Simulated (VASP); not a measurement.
# Ga2PN (P4/mmm) in VASP: a series of runs

The runs below take Ga2PN through relaxation of cell and atoms, with PBE.

All numbers are computed with VASP 6.6.1; they aren't measurements. Logs are shortened: lines on timing, memory, paths and dates and some standing lists are left out, and cuts for length are marked.

## (1) The crystal as given

It takes space group P4/mmm (No. 123, tetragonal). Conventional cell: a = 4.059 Å, b = 4.059 Å, c = 3.837 Å, α = 90.00°, β = 90.00°, γ = 90.00°. Around Ga (site symmetry mmm) lie 4 P at 2.79 Å and 4 N at 2.79 Å and 4 Ga at 2.87 Å. Around P (site symmetry 4/mmm) lie 8 Ga at 2.79 Å and 4 N at 2.87 Å. N (site symmetry 4/mmm) is surrounded by 8 Ga at 2.79 Å and 4 P at 2.87 Å.

The cell was built by a generator and needn't be a form met in nature.

## (2) Relaxation of cell and atoms, PBE

Contents of INCAR:

```
SYSTEM = Ga2PN
PREC = Normal
ENCUT = 520
EDIFF = 1E-4
ISMEAR = 0
SIGMA = 0.15
LREAL = .False.
LASPH = .True.
NELM = 60
ALGO = Fast
ISIF = 3
LWAVE = .False.
LCHARG = .False.
GGA = PE
IBRION = 2
NSW = 24
EDIFFG = -0.08
KPAR = 2
```

Contents of KPOINTS:

```
regular mesh
0
Gamma
  4 4 4
  0 0 0
```

Contents of POSCAR:

```
Ga2PN
1.0
    4.0590695600      0.0000000000      0.0000000000
    0.0000000000      4.0590695600      0.0000000000
    0.0000000000      0.0000000000      3.8370724000
Ga P N
2 1 1
Direct
    0.0000000000      0.5000000000      0.5000000000
    0.5000000000      0.0000000000      0.5000000000
    0.5000000000      0.5000000000      0.0000000000
    0.0000000000      0.0000000000      0.0000000000
```

Potentials or basis: VASP PAW PBE potentials, release 64 (Ga_d, P, N).

Started as:

```console
cat potpaw_PBE.64/Ga_d/POTCAR potpaw_PBE.64/P/POTCAR potpaw_PBE.64/N/POTCAR > POTCAR
mpirun -np 2 vasp_std > vasp.out
```

OUTCAR:

```text
SYSTEM = Ga2PN
   PREC = Normal
   ENCUT = 520
   EDIFF = 1E-4
   ISMEAR = 0
   LREAL = .False.
   LASPH = .True.
   NELM = 60
   ISIF = 3
   GGA = PE
   IBRION = 2
   NSW = 24
   EDIFFG = -0.08

 ion  position               nearest neighbor table
   1  0.000  0.500  0.500-   3 2.79   3 2.79   3 2.79   3 2.79   2 2.87   2 2.87   2 2.87   2 2.87

   2  0.500  0.000  0.500-   3 2.79   3 2.79   3 2.79   3 2.79   1 2.87   1 2.87   1 2.87   1 2.87

   3  0.500  0.500  0.000-   1 2.79   2 2.79   1 2.79   2 2.79   2 2.79   2 2.79   1 2.79   1 2.79

   4  0.000  0.000  0.000-

  LATTYP: Found a simple tetragonal cell.
 ALAT       =     4.0590695600
 C/A-ratio  =     0.9453083627

  Lattice vectors:

 A1 = (   4.0590695600,   0.0000000000,   0.0000000000)
 A2 = (   0.0000000000,   4.0590695600,   0.0000000000)
 A3 = (   0.0000000000,   0.0000000000,   3.8370724000)

Analysis of symmetry for initial positions (statically):
=====================================================================
 Subroutine PRICEL returns:
 Original cell was already a primitive cell.

 Routine SETGRP: Setting up the symmetry group for a
 simple tetragonal supercell.

 Subroutine GETGRP returns: Found 16 space group operations
 (whereof 16 operations were pure point group operations)
 out of a pool of 16 trial point group operations.

The static configuration has the point symmetry D_4h.

Analysis of symmetry for dynamics (positions and initial velocities):
=====================================================================
 Subroutine PRICEL returns:
 Original cell was already a primitive cell.

 Routine SETGRP: Setting up the symmetry group for a
 simple tetragonal supercell.

 Subroutine GETGRP returns: Found 16 space group operations
 (whereof 16 operations were pure point group operations)
 out of a pool of 16 trial point group operations.

The dynamic configuration has the point symmetry D_4h.

 Subroutine INISYM returns: Found 16 space group operations
 (whereof 16 operations are pure point group operations),
 and found     1 'primitive' translations

----------------------------------------------------------------------------------------

                                     Primitive cell

  volume of cell :      63.2198

  direct lattice vectors                    reciprocal lattice vectors
     4.059069560  0.000000000  0.000000000     0.246361878  0.000000000  0.000000000
     0.000000000  4.059069560  0.000000000     0.000000000  0.246361878  0.000000000
     0.000000000  0.000000000  3.837072400     0.000000000  0.000000000  0.260615359

  length of vectors
     4.059069560  4.059069560  3.837072400     0.246361878  0.246361878  0.260615359

  position of ions in fractional coordinates (direct lattice)
     0.000000000  0.500000000  0.500000000
     0.500000000  0.000000000  0.500000000
     0.500000000  0.500000000  0.000000000
     0.000000000  0.000000000  0.000000000

  ion indices of the primitive-cell ions
   primitive index   ion index
                 1           1
                 2           2
                 3           3
                 4           4

----------------------------------------------------------------------------------------

 KPOINTS: regular mesh

Automatic generation of k-mesh.
 Grid dimensions read from file:
 generate k-points for:    4    4    4

 Generating k-lattice:

  Cartesian coordinates                     Fractional coordinates (reciprocal lattice)
     0.061590470  0.000000000  0.000000000     0.250000000  0.000000000  0.000000000
     0.000000000  0.061590470  0.000000000     0.000000000  0.250000000  0.000000000
     0.000000000  0.000000000  0.065153840     0.000000000  0.000000000  0.250000000

  Length of vectors
     0.061590470  0.061590470  0.065153840

  Shift w.r.t. Gamma in fractional coordinates (k-lattice)
     0.000000000  0.000000000  0.000000000

 Subroutine IBZKPT returns following result:
 ===========================================

 Found     18 irreducible k-points:

 Following reciprocal coordinates:
            Coordinates               Weight
  0.000000  0.000000  0.000000      1.000000
  0.250000  0.000000  0.000000      4.000000
  0.500000  0.000000  0.000000      2.000000
  0.250000  0.250000  0.000000      4.000000
  0.500000  0.250000  0.000000      4.000000
  0.500000  0.500000  0.000000      1.000000
[... 10 lines left out ...]
  0.500000  0.250000  0.500000      4.000000
  0.500000  0.500000  0.500000      1.000000
   k-points           NKPTS =     18   k-points in BZ     NKDIM =     18   number of bands    NBANDS=     22
   number of dos      NEDOS =    301   number of ions     NIONS =      4
   total plane-waves  NPLWV =  13824
   dimension x,y,z NGX =    24 NGY =   24 NGZ =   24
   dimension x,y,z NGXF=    48 NGYF=   48 NGZF=   48
   ions per type =               2   1   1
   NGX,Y,Z   is equivalent  to a cutoff of   9.83,  9.83, 10.40 a.u.
   NGXF,Y,Z  is equivalent  to a cutoff of  19.66, 19.66, 20.80 a.u.
 SYSTEM =  Ga2PN
   PREC   = normal    normal or accurate (medium, high low for compatibility)
   ISTART =      0    job   : 0-new  1-cont  2-samecut
   ICHARG =      2    charge: 1-file 2-atom 10-const
   ISPIN  =      1    spin polarized calculation?
   LNONCOLLINEAR =      F non collinear calculations
   LSORBIT =      F    spin-orbit coupling
   LASPH  =      T    aspherical Exc in radial PAW
   ENCUT  =  520.0 eV  38.22 Ry    6.18 a.u.   7.55  7.55  7.13*2*pi/ulx,y,z
   NELM   =     60;   NELMIN=  2; NELMDL= -5     # of ELM steps
   EDIFF  = 0.1E-03   stopping-criterion for ELM
   LREAL  =      F    real-space projection
   EDIFFG = -.8E-01   stopping-criterion for IOM
   NSW    =     24    number of steps for IOM
   IBRION =      2    ionic relax: 0-MD 1-quasi-New 2-CG
   NFREE  =      1    steps in history (QN), initial steepest desc. (CG)
   ISIF   =      3    stress and relaxation
   ISYM   =      2    0-nonsym 1-usesym 2-fastsym
   POTIM  = 0.5000    time-step for ionic-motion
   TEBEG  =    0.0;   TEEND  =   0.0 temperature during run
   PSTRESS=    0.0 pullay stress
   NELECT =      36.0000    total number of electrons
   NUPDOWN=      -1.0000    fix difference up-down
   EMIN   =  10.00;   EMAX   =-10.00  energy-range for DOS
   EFERMI =   0.00;   METHOD = LEGACY
   ISMEAR =     0;   SIGMA  =   0.15  broadening in eV -4-tet -1-fermi 0-gaus
   EFERMI_NEDOS =   21; number of points for ismear=-14 and -15
   IALGO  =     68    algorithm
   IMIX   =      4    mixing-type and parameters
     AMIX     =   0.40;   BMIX     =  1.00
     AMIX_MAG =   1.60;   BMIX_MAG =  1.00
  volume/ion in A,a.u.               =      15.80       106.66
  Fermi-wavevector in a.u.,A,eV,Ry     =   1.356932  2.564229 25.051914  1.841264
  Thomas-Fermi vector in A             =   2.483893
   LORBIT       =      0    0 simple, 1 ext, 2 COOP (PROOUT), +10 PAW based schemes
   GGA     = PE    functional components
   LHFCALC =     F    Hartree Fock is set to
   AEXX    =    0.0000 exact exchange contribution
   IVDW    =     0    specifies the selected vdW correction
   LEPSILON=     F    determine dielectric tensor
   LRPA    =     F    only Hartree local field effects (RPA)
 conjugate gradient relaxation of ions
 non-spin polarized calculation
 RMM-DIIS sequential band-by-band and
 Gauss-broadening in eV      SIGMA  =   0.15
  energy-cutoff  :      520.00
  volume of cell :       63.22
 maximum number of plane-waves:      1722
   NGX = 15   NGY = 15   NGZ = 15

--------------------------------------- Ionic step        1  -------------------------------------------

 number of electron      36.0000058 magnetization

 Free energy of the ion-electron system (eV)
  ---------------------------------------------------
  ext. energy  EPLUGINS =         0.00000000
  ---------------------------------------------------
  free energy    TOTEN  =       -15.24472111 eV

  energy without entropy =      -15.22274016  energy(sigma->0) =      -15.23373064

------------------------ aborting loop because EDIFF is reached ----------------------------------------

  FORCE on cell =-STRESS in cart. coord.  units (eV):
  Direction    XX          YY          ZZ          XY          YZ          ZX
  --------------------------------------------------------------------------------------
  -------------------------------------------------------------------------------------
  Total       -2.5792925     -2.5792925     -3.4296812      0.0000000     -0.0000000      0.0000000
  in kB      -65.3669464    -65.3669464    -86.9183268      0.0000000     -0.0000000      0.0000000
  external PRESSURE =     -72.5507399 kB  Pullay stress =       0.0000000 kB

 VOLUME and BASIS-vectors are now :
 -----------------------------------------------------------------------------
  energy-cutoff  :      520.00
  volume of cell :       63.22
      direct lattice vectors                 reciprocal lattice vectors
     4.059069560  0.000000000  0.000000000     0.246361878  0.000000000  0.000000000
     0.000000000  4.059069560  0.000000000     0.000000000  0.246361878  0.000000000
     0.000000000  0.000000000  3.837072400     0.000000000  0.000000000  0.260615359

 POSITION                                       TOTAL-FORCE (eV/Angst)
 -----------------------------------------------------------------------------------
      0.00000      2.02953      1.91854         0.000000      0.000000      0.000000
      2.02953      0.00000      1.91854         0.000000      0.000000      0.000000
      2.02953      2.02953      0.00000         0.000000      0.000000      0.000000
      0.00000      0.00000      0.00000         0.000000      0.000000      0.000000
 -----------------------------------------------------------------------------------
    total drift:                                0.000000      0.000000     -0.000000

  FREE ENERGIE OF THE ION-ELECTRON SYSTEM (eV)
  ---------------------------------------------------
  free  energy   TOTEN  =       -15.2447211145 eV
[... 17 lines left out ...]
 VOLUME and BASIS-vectors are now :
 -----------------------------------------------------------------------------
  energy-cutoff  :      520.00
  volume of cell :       56.89
      direct lattice vectors                 reciprocal lattice vectors
     3.932800109  0.000000000  0.000000000     0.254271759 -0.000000000 -0.000000000
     0.000000000  3.932800109 -0.000000000    -0.000000000  0.254271759  0.000000000
     0.000000000 -0.000000000  3.678354850    -0.000000000  0.000000000  0.271860666

 POSITION                                       TOTAL-FORCE (eV/Angst)
 -----------------------------------------------------------------------------------
      0.00000      1.96640      1.83918        -0.000000      0.000000      0.000000
      1.96640     -0.00000      1.83918         0.000000     -0.000000      0.000000
      1.96640      1.96640      0.00000         0.000000     -0.000000      0.000000
      0.00000      0.00000      0.00000         0.000000     -0.000000      0.000000
 -----------------------------------------------------------------------------------
    total drift:                                0.000000      0.000000     -0.000000

  FREE ENERGIE OF THE ION-ELECTRON SYSTEM (eV)
  ---------------------------------------------------
  free  energy   TOTEN  =       -15.4223158543 eV

  energy  without entropy=      -15.4063333000  energy(sigma->0) =      -15.41432458

--------------------------------------- Ionic step        3  -------------------------------------------

 number of electron      35.9999967 magnetization

 Free energy of the ion-electron system (eV)
  ---------------------------------------------------
  ext. energy  EPLUGINS =         0.00000000
  ---------------------------------------------------
  free energy    TOTEN  =       -15.42293853 eV

  energy without entropy =      -15.40695434  energy(sigma->0) =      -15.41494644

 E-fermi :   6.6767     XC(G=0): -11.5759

 val. band max:        6.5600219702   @ k =   0.2500   0.0000   0.2500
 cond. band min:       6.6891106534   @ k =   0.0000   0.0000   0.0000
 fundamental gap:      0.1290886832
 Fermi energy:         6.6766747470

 k-point     1 :       0.0000    0.0000    0.0000
  band No.  band energies     occupation
      1      -8.3976      2.00000
      2      -8.3958      2.00000
      3      -8.2814      2.00000
      4      -8.1583      2.00000
      5      -8.1583      2.00000
      6      -8.0983      2.00000
[... 14 lines left out ...]
     21      11.5960      0.00000
     22      11.5962      0.00000

 k-point     2 :       0.2500    0.0000    0.0000
  band No.  band energies     occupation
      1      -8.3270      2.00000
      2      -8.3218      2.00000
      3      -8.2232      2.00000
      4      -8.1484      2.00000
      5      -8.1374      2.00000
      6      -8.0583      2.00000
[... 427 lines left out ...]
 VOLUME and BASIS-vectors are now :
 -----------------------------------------------------------------------------
  energy-cutoff  :      520.00
  volume of cell :       56.72
      direct lattice vectors                 reciprocal lattice vectors
     3.929193209  0.000000000  0.000000000     0.254505174 -0.000000000 -0.000000000
     0.000000000  3.929193209 -0.000000000    -0.000000000  0.254505174  0.000000000
     0.000000000 -0.000000000  3.673821066    -0.000000000  0.000000000  0.272196164

 POSITION                                       TOTAL-FORCE (eV/Angst)
 -----------------------------------------------------------------------------------
      0.00000      1.96460      1.83691        -0.000000      0.000000      0.000000
      1.96460     -0.00000      1.83691         0.000000      0.000000      0.000000
      1.96460      1.96460      0.00000         0.000000     -0.000000      0.000000
      0.00000      0.00000      0.00000         0.000000     -0.000000      0.000000
 -----------------------------------------------------------------------------------
    total drift:                                0.000000      0.000000     -0.000000

  FREE ENERGIE OF THE ION-ELECTRON SYSTEM (eV)
  ---------------------------------------------------
  free  energy   TOTEN  =       -15.4229385337 eV

  energy  without entropy=      -15.4069543450  energy(sigma->0) =      -15.41494644

 reached required accuracy - stopping structural energy minimisation
```

Wall time 10 s (2 MPI ranks of Intel Xeon Platinum 8375C at 2.90GHz (Ice Lake), shared host); peak memory 0.15 GiB.

What came out:

| Item | Value |
| --- | --- |
| Free energy | -15.4229 eV |
| Relaxed volume | 14.18 Å³/atom |
| Relaxed cell | a = 3.929 Å, b = 3.929 Å, c = 3.674 Å, α = 90.00°, β = 90.00°, γ = 90.00° |
| Space group after relaxing (to 0.05 Å) | P4/mmm (No. 123) |
| Energy gained by relaxing | 44.6 meV/atom |
| Ionic steps | 3 |
| Pressure after relaxing | 0.1 GPa |
| Band gap on the k mesh | none (metal or under the smearing width) |

The path:
```tsv
step	energy change (eV)	largest force (eV/Å)	pressure (GPa)	volume (Å³)
1	0.0000	0.0000	-7.26	63.22
2	-0.1776	0.0000	-0.26	56.89
3	-0.1782	0.0000	0.07	56.72
```

Final structure:
```
CELL_PARAMETERS angstrom
3.92919 0.00000 0.00000
0.00000 3.92919 0.00000
0.00000 0.00000 3.67382
ATOMIC_POSITIONS crystal
Ga 0.00000 0.50000 0.50000
Ga 0.50000 0.00000 0.50000
P 0.50000 0.50000 0.00000
N 0.00000 0.00000 0.00000
```

Levels at points of the mesh, in eV from the Fermi level:
```tsv
k point	band 14	band 15	band 16	band 17	band 18	band 19	band 20	band 21	band 22
(0.00, 0.00, 0.00)	-4.55	-3.78	-3.34	-1.69	0.01	0.68	0.68	4.92	4.92
(0.50, 0.00, 0.00)	-3.03	-2.50	-2.45	-1.94	-1.75	-0.40	1.30	4.33	4.93
(0.50, 0.50, 0.00)	-7.78	-1.30	-0.64	-0.29	0.77	0.77	1.30	3.21	3.39
(0.00, 0.00, 0.50)	-2.94	-2.94	-1.59	-0.17	-0.17	0.42	1.57	1.57	1.58
(0.50, 0.00, 0.50)	-7.09	-2.93	-1.67	-1.60	-0.76	0.25	1.71	1.92	3.42
(0.50, 0.50, 0.50)	-5.71	-5.71	-4.80	-4.62	-4.62	1.94	1.94	4.23	8.82
```

Caveat: the k mesh is coarse (spacing up to 0.41 Å⁻¹), so the values aren't converged; the relaxation stopped at a loose force limit of 0.08 eV/Å, so its end isn't a converged minimum.

## (3) Relaxation of cell and atoms, PBE

This run uses another cell than the first one, of 16.09 Å³/atom, 1.018 times its volume.

INCAR is that of step 2.

Contents of KPOINTS:

```
regular mesh
0
Gamma
  5 5 3
  0 0 0
```

Contents of POSCAR:

```
Ga2PN
1.0
    3.5700000000      0.0000000000      0.0000000000
   -1.7850000000      3.0917106900      0.0000000000
    0.0000000000      0.0000000000      5.8300000000
Ga P N
2 1 1
Direct
    0.3333333300      0.6666666700      0.8380000000
    0.0000000000      0.0000000000      0.4050000000
    0.0000000000      0.0000000000      0.0000000000
    0.3333333300      0.6666666700      0.5000000000
```

Potentials or basis: VASP PAW PBE potentials, release 64 (Ga_d, P, N).

Started as:

```console
cat potpaw_PBE.64/Ga_d/POTCAR potpaw_PBE.64/P/POTCAR potpaw_PBE.64/N/POTCAR > POTCAR
mpirun -np 2 vasp_std > vasp.out
```

Wall time 14 s (2 MPI ranks of Intel Xeon Platinum 8375C at 2.90GHz (Ice Lake), shared host); peak memory 0.14 GiB.

The run converged. Its results:

* Free energy: -20.2018 eV
* Relaxed volume: 16.31 Å³/atom
* Relaxed cell: a = 3.573 Å, b = 3.573 Å, c = 5.900 Å, α = 90.00°, β = 90.00°, γ = 120.00°
* Space group after relaxing (to 0.05 Å): P3m1 (No. 156)
* Energy gained by relaxing: 1.1 meV/atom
* Ionic steps: 6
* Pressure after relaxing: -0.6 GPa
* Largest force after relaxing: 0.057 eV/Å
* Band gap on the k mesh: none (metal or under the smearing width)

Forces in eV/Å, atoms in the order of the input:
```
Ga   0.000  0.000 -0.045
Ga   0.000  0.000 -0.024
P    0.000  0.000  0.012
N    0.000  0.000  0.057
```

Stress tensor (GPa, compression positive):
```
-0.62  0.00  0.00
 0.00 -0.62  0.00
 0.00  0.00 -0.51
```

Step by step:
| step | energy change (eV) | largest force (eV/Å) | pressure (GPa) | volume (Å³) |
| --- | --- | --- | --- | --- |
| 1 | 0.0000 | 0.1432 | 0.89 | 64.35 |
| 2 | -0.0043 | 0.0837 | 0.23 | 65.18 |
| 3 | -0.0038 | 0.0990 | -1.02 | 65.27 |
| 4 | -0.0042 | 0.1429 | -0.07 | 65.20 |
| 5 | -0.0041 | 0.1302 | -0.74 | 65.26 |
| 6 | -0.0044 | 0.0566 | -0.58 | 65.23 |

Final structure:
```
CELL_PARAMETERS angstrom
3.57312 0.00000 0.00000
-1.78656 3.09441 0.00000
0.00000 0.00000 5.89974
ATOMIC_POSITIONS crystal
Ga 0.33333 0.66667 0.83609
Ga 0.00000 0.00000 0.40582
P 0.00000 0.00000 0.00126
N 0.33333 0.66667 0.49983
```

Levels at points of the mesh, in eV from the Fermi level:
```csv
k point,band 16,band 17,band 18,band 19,band 20,band 21
"(0.00, 0.00, 0.00)",-1.54,-1.30,-0.04,-0.04,3.40,4.73
```

Caveat: the k mesh is coarse (spacing up to 0.41 Å⁻¹), so the values aren't converged; the relaxation stopped at a loose force limit of 0.08 eV/Å, so its end isn't a converged minimum.

(Continued in part 2 of 2.)
